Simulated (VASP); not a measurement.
# InPd with and without spin-orbit coupling

What does spin-orbit coupling change in InPd, and what does it cost? All runs use LDA. Left out of this account: 1 further run (fields: a reference on another mesh). The start is a computed cell from the Materials Project.

Program: VASP 6.6.1. Level of theory: LDA; plane waves and PAW (In_d, Pd), in the first sound run; inputs show where later runs differ. Results are calculated unless marked as measured.

### 1. The structure

The structure is cubic, space group Pm-3m (No. 221). Conventional cell: a = 3.272 Å, b = 3.272 Å, c = 3.272 Å, α = 90.00°, β = 90.00°, γ = 90.00°. Nearest to In lie 8 Pd at 2.83 Å. Nearest to Pd lie 8 In at 2.83 Å. Farther neighbours are not listed.

As a file:

```xyz
2
Lattice="3.2719 0.0000 0.0000 0.0000 3.2719 0.0000 0.0000 0.0000 3.2719" Properties=species:S:1:pos:R:3 pbc="T T T"
In    0.0000    0.0000    0.0000
Pd    1.6359    1.6359    1.6359
```

### 2. Band structure (LDA)

Levels along the symmetry lines show where the bands peak and cross; KPOINTS_OPT computes them in the converged potential. LDA, the lowest rung, knows the local density alone.

INCAR reads:

```
SYSTEM = InPd
PREC = Accurate
ENCUT = 400
EDIFF = 1E-06
NELM = 100
ISMEAR = -1
SIGMA = 0.05
LREAL = .FALSE.
ALGO = Normal
GGA = CA
NBANDS = 23
LASPH = .TRUE.
LORBIT = 11
LWAVE = .FALSE.
LCHARG = .FALSE.
KPAR = 2
```

POSCAR reads:

```
InPd
1.0
    3.2718847800      0.0000000000      0.0000000000
    0.0000000000      3.2718847800      0.0000000000
    0.0000000000      0.0000000000      3.2718847800
In Pd
1 1
Direct
    0.0000000000      0.0000000000      0.0000000000
    0.5000000000      0.5000000000      0.5000000000
```

KPOINTS reads:

```
Automatic mesh
0
Gamma
10 10 10
0 0 0
```

KPOINTS_OPT reads:

```
Line mode
16
Line-mode
Reciprocal
  0.00000000   0.00000000   0.00000000 GAMMA
  0.00000000   0.50000000   0.00000000 X

  0.00000000   0.50000000   0.00000000 X
  0.50000000   0.50000000   0.00000000 M

  0.50000000   0.50000000   0.00000000 M
  0.00000000   0.00000000   0.00000000 GAMMA

  0.00000000   0.00000000   0.00000000 GAMMA
  0.50000000   0.50000000   0.50000000 R

  0.50000000   0.50000000   0.50000000 R
  0.00000000   0.50000000   0.00000000 X

  0.50000000   0.50000000   0.00000000 M
  0.50000000   0.50000000   0.50000000 R
```

PAW data sets: In_d and Pd (LDA family, release 64).

Launch:

```sh
$ mpirun -np 2 vasp_std
```

What it wrote:

```text
[banner, memory and clock lines left out]
running    2 mpi-ranks, on    1 nodes
 distrk:  each k-point on    1 cores,    2 groups
 distr:  one band on    1 cores,    1 groups

 POSCAR found type information on POSCAR InPd
 POSCAR found :  2 types and       2 ions
 LDA part: xc-table for (Slater(with rela. corr.)+CA(PZ))
 , standard interpolation
 POSCAR, INCAR and KPOINTS ok, starting setup
 FFT: planning ... GRIDC
 FFT: planning ... GRID_SOFT
 FFT: planning ... GRID
 WAVECAR not read
 entering main loop
       N       E                     dE             d eps       ncg     rms          rms(c)
DAV:   1     0.151983536558E+03    0.15198E+03   -0.88814E+03  2747   0.110E+03
DAV:   2    -0.172494974342E+01   -0.15371E+03   -0.14448E+03  2765   0.288E+02
DAV:   3    -0.108061926572E+02   -0.90812E+01   -0.90249E+01  3073   0.692E+01
DAV:   4    -0.110100858780E+02   -0.20389E+00   -0.20379E+00  3217   0.956E+00
DAV:   5    -0.110203108097E+02   -0.10225E-01   -0.10225E-01  3776   0.207E+00    0.673E+00
DAV:   6    -0.108201648712E+02    0.20015E+00   -0.36742E-01  3235   0.685E+00    0.312E+00
DAV:   7    -0.107798288259E+02    0.40336E-01   -0.47063E-02  3612   0.349E+00    0.152E+00
DAV:   8    -0.107696741702E+02    0.10155E-01   -0.21797E-02  3266   0.103E+00    0.402E-01
DAV:   9    -0.107685916780E+02    0.10825E-02   -0.15041E-03  3682   0.524E-01    0.953E-02
DAV:  10    -0.107685513791E+02    0.40299E-04   -0.26054E-05  3926   0.509E-02    0.399E-02
DAV:  11    -0.107685484598E+02    0.29193E-05   -0.35664E-06  3280   0.130E-02    0.116E-02
DAV:  12    -0.107685484057E+02    0.54074E-07   -0.12657E-07  1883   0.280E-03
   1 F= -.10768548E+02 E0= -.10764988E+02  d E =-.712075E-02
 Start KPOINTS_OPT (optional k-point list driver)
k-point batch [1-56\96]
       N       E                     dE             ncg
DAV:   1     0.111755405110E+05   -0.13444E+05     2822
DAV:   2     0.265819007264E+04   -0.85174E+04     2765
DAV:   3     0.209287529596E+04   -0.56531E+03     3157
DAV:   4     0.207978409472E+04   -0.13091E+02     3200
DAV:   5     0.207913711119E+04   -0.64698E+00     3804
DAV:   6     0.207912766311E+04   -0.94481E-02     3224
DAV:   7     0.207912753314E+04   -0.12997E-03     3840
DAV:   8     0.207912753229E+04   -0.85384E-06     2293
k-point batch [57-96\96]
       N       E                     dE             ncg
DAV:   1     0.106415055958E+05   -0.25580E+05     2042
DAV:   2     0.488875271986E+04   -0.57528E+04     1952
DAV:   3     0.453020774961E+04   -0.35854E+03     2274
DAV:   4     0.452193867663E+04   -0.82691E+01     2399
DAV:   5     0.452153727974E+04   -0.40140E+00     2763
DAV:   6     0.452153196983E+04   -0.53099E-02     2460
DAV:   7     0.452153189791E+04   -0.71923E-04     2735
DAV:   8     0.452153189747E+04   -0.43820E-06     1642
```

Wall time 15 s (2 MPI ranks of Intel Xeon 6975P-C (Granite Rapids), shared host); peak memory 0.31 GiB.

Lines that name or quote the potential files are left out of all logs, and their timing lines are given in words.

OUTCAR, selected parts (step 2):

```text
ion  position               nearest neighbor table
   1  0.000  0.000  0.000-   2 2.83   2 2.83   2 2.83   2 2.83   2 2.83   2 2.83   2 2.83   2 2.83

  LATTYP: Found a simple cubic cell.
 ALAT       =     3.2718847800

 Subroutine GETGRP returns: Found 48 space group operations
 (whereof 48 operations were pure point group operations)

The static configuration has the point symmetry O_h .

 Found     56 irreducible k-points:

   k-points           NKPTS =     56   k-points in BZ     NKDIM =     56   number of bands    NBANDS=     23

   dimension x,y,z NGX =    24 NGY =   24 NGZ =   24
   dimension x,y,z NGXF=    48 NGYF=   48 NGZF=   48

   ENCUT  =  400.0 eV  29.40 Ry    5.42 a.u.   5.34  5.34  5.34*2*pi/ulx,y,z

   NELECT =      23.0000    total number of electrons

 k-points in reciprocal lattice and weights: Automatic mesh
   0.00000000  0.00000000  0.00000000       0.001
   0.10000000  0.00000000  0.00000000       0.006
   0.20000000  0.00000000  0.00000000       0.006
   0.30000000  0.00000000  0.00000000       0.006
   0.40000000  0.00000000  0.00000000       0.006
   0.50000000  0.00000000  0.00000000       0.003
   0.10000000  0.10000000  0.00000000       0.012
   0.20000000  0.10000000  0.00000000       0.024
   0.30000000  0.10000000  0.00000000       0.024
[...]
0.50000000  0.50000000  0.40000000       0.006
   0.50000000  0.50000000  0.50000000       0.001

 average (electrostatic) potential at core
       1 -90.5010       2 -70.6508

 E-fermi :  10.3122

 k-point     1 :       0.0000    0.0000    0.0000
  band No.  band energies     occupation
    ...
      7       6.4154      2.00000
      8       6.4154      2.00000
      9       7.9498      2.00000
     10       7.9498      2.00000
     11       7.9498      2.00000
     12      14.3674      0.00000
     13      14.3674      0.00000
     14      14.3674      0.00000
     15      19.4924      0.00000
     16      20.9308      0.00000
    ...

 k-point     2 :       0.1000    0.0000    0.0000
  band No.  band energies     occupation
    ...
      7       6.4163      2.00000
      8       6.4410      2.00000
      9       7.8300      2.00000
     10       7.8300      2.00000
     11       7.9422      2.00000
     12      13.3270      0.00000
     13      14.6857      0.00000
     14      14.6857      0.00000
     15      19.9169      0.00000
     16      20.8719      0.00000
    ...

 k-point     3 :       0.2000    0.0000    0.0000
  band No.  band energies     occupation
    ...
      7       6.4186      2.00000
      8       6.4445      2.00000
      9       7.5484      2.00000
     10       7.5484      2.00000
     11       7.9224      2.00000
     12      11.4917      0.00000
     13      15.5618      0.00000
     14      15.5618      0.00000
     15      20.1117      0.00000
     16      20.7082      0.00000
    ...

  Total       -1.4221279     -1.4221279     -1.4221279      0.0000000      0.0000000     -0.0000000
  in kB      -65.0511869    -65.0511869    -65.0511869      0.0000000      0.0000000     -0.0000000
  external PRESSURE =     -65.0511869 kB  Pullay stress =       0.0000000 kB

  energy-cutoff  :      400.00
  volume of cell :       35.03
      direct lattice vectors                 reciprocal lattice vectors
     3.271884780  0.000000000  0.000000000     0.305634234  0.000000000  0.000000000
     0.000000000  3.271884780  0.000000000     0.000000000  0.305634234  0.000000000
     0.000000000  0.000000000  3.271884780     0.000000000  0.000000000  0.305634234

 POSITION                                       TOTAL-FORCE (eV/Angst)
 -----------------------------------------------------------------------------------
      0.00000      0.00000      0.00000         0.000000      0.000000      0.000000
      1.63594      1.63594      1.63594         0.000000      0.000000      0.000000
 -----------------------------------------------------------------------------------
    total drift:                                0.000000      0.000000     -0.000000

  FREE ENERGIE OF THE ION-ELECTRON SYSTEM (eV)
  ---------------------------------------------------
  free  energy   TOTEN  =       -10.7685484057 eV

  energy  without entropy=      -10.7614276577  energy(sigma->0) =      -10.76498803

 total charge
# of ion       s       p       d       tot
------------------------------------------
    1        0.830   0.742   9.897  11.469
    2        0.427   0.415   8.643   9.485
--------------------------------------------------
tot          1.257   1.157  18.540  20.954

[... 3 further parts left out ...]
```

This run has no spin polarisation. Its electron count is odd, so without a moment it is a metal by construction. Spin-orbit coupling is off here; with elements this heavy it splits and shifts levels by tenths of an eV or more. At this level the cell is under a tension of 6.5 GPa, so at these settings it is away from equilibrium.

Numbers from this step:

```
SCF cycles              : 12
electrons               : 23
bands                   : 23
irreducible k-points    : 56
symmetry operations     : 48
free energy (TOTEN)     : -10.77 eV
energy at zero smearing : -10.76 eV
Fermi energy            : 10.31 eV
pressure                : -6.505 GPa
metallic                : yes
```

The electronic bands at the labelled points (eV, zero at the Fermi level; # counts the bands kept):

| point | #3 | #4 | #5 | #6 | #7 | #8 | #9 | #10 |
| --- | --- | --- | --- | --- | --- | --- | --- | --- |
| Γ | -3.90 | -2.36 | -2.36 | -2.36 | 4.06 | 4.06 | 4.06 | 9.18 |
| 0.47 of the way | -3.89 | -2.87 | -2.87 | -2.40 | 0.61 | 5.64 | 5.64 | 9.84 |
| X | -3.89 | -3.36 | -3.36 | -2.44 | -1.21 | 9.38 | 9.38 | 9.91 |
| 0.53 of the way | -3.42 | -3.04 | -2.96 | -2.63 | -1.24 | 3.79 | 5.06 | 9.32 |
| M | -2.77 | -2.77 | -2.42 | -2.42 | -1.78 | 1.32 | 2.35 | 9.24 |
| 0.53 of the way | -3.61 | -3.26 | -2.91 | -2.56 | 1.32 | 2.14 | 6.78 | 9.46 |
| Γ | -3.90 | -2.36 | -2.36 | -2.36 | 4.06 | 4.06 | 4.06 | 9.18 |
| 0.47 of the way | -3.70 | -3.01 | -2.99 | -2.99 | 2.57 | 2.71 | 2.71 | 9.99 |
| R | -4.97 | -1.74 | -1.74 | -0.32 | 3.72 | 3.72 | 3.72 | 4.31 |
| 0.47 of the way | -4.18 | -2.91 | -2.55 | -1.16 | -0.70 | 3.28 | 5.23 | 5.83 |
| X | -3.89 | -3.36 | -3.36 | -2.44 | -1.21 | 9.38 | 9.38 | 9.91 |
| jump to M | -2.77 | -2.77 | -2.42 | -2.42 | -1.78 | 1.32 | 2.35 | 9.24 |
| 0.53 of the way | -4.44 | -2.66 | -1.75 | 0.46 | 0.46 | 0.67 | 2.64 | 5.80 |
| R | -4.97 | -1.74 | -1.74 | -0.32 | 3.72 | 3.72 | 3.72 | 4.31 |

Of the projections kept (In, Pd), the largest for each band there; the rest of the weight can lie on other orbitals:

| point | #3 | #4 | #5 | #6 | #7 | #8 | #9 | #10 |
| --- | --- | --- | --- | --- | --- | --- | --- | --- |
| Γ | Pd 0.97 | Pd 0.99 | Pd 0.99 | Pd 0.99 | In 0.63 | In 0.63 | In 0.63 | Pd 0.53 |
| X | Pd 1.00 | Pd 0.95 | Pd 0.95 | Pd 1.00 | Pd 0.95 | In 0.71 | In 0.71 | In 1.00 |
| M | Pd 0.97 | Pd 0.97 | In 0.59 | In 0.59 | Pd 1.00 | Pd 0.60 | Pd 0.87 | In 1.00 |
| Γ | Pd 0.97 | Pd 0.99 | Pd 0.99 | Pd 0.99 | In 0.63 | In 0.63 | In 0.63 | Pd 0.53 |
| R | Pd 0.82 | Pd 1.00 | Pd 1.00 | In 1.00 | Pd 0.73 | Pd 0.73 | Pd 0.73 | Pd 0.54 |
| X | Pd 1.00 | Pd 0.95 | Pd 0.95 | Pd 1.00 | Pd 0.95 | In 0.71 | In 0.71 | In 1.00 |

There is no gap at this level.

[end of part 1 of 4]

[Lines on the potential files, build, host, timing and source positions are cut from VASP's logs without a mark.]

[Logs are printed without paths, hosts, clocks, repeated set-up lines and the standing remarks that a program may print on its own settings, such as how far it seeks lower states.]

[Hosts, paths, dates, database ids (printed as entryN), source tags and the programs' standing remarks are cut or masked in the printed files.]

[A measured line is paired with the nearest computed mode of its activity, which favours agreement.]

[In band tables of VASP the shares of atoms and orbitals are scaled to a sum of 1 inside the atoms' spheres.]
